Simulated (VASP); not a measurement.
Calculation: PBEsol GGA, VASP's PBE PAW potentials (set 64) (plane waves; VASP). Each cell was relaxed at this level.

Without a dispersion term in the relaxation, distances and binding between the weakly bound layers, chains or molecules are unreliable, and so is what depends on them.

Task: Which of these has an unstable (imaginary) mode at Γ?
A) Sn3Sb, Pm-3m (221)
B) HgBr, I4/mmm (139)
C) GeF4, I-43m (217)
D) Te2W, P6_3/mmc (194)

Result: A, Sn3Sb, Pm-3m (221). Its optical Γ-point modes are 71i (×3), 31i (×3), 61 (×3) cm⁻¹.
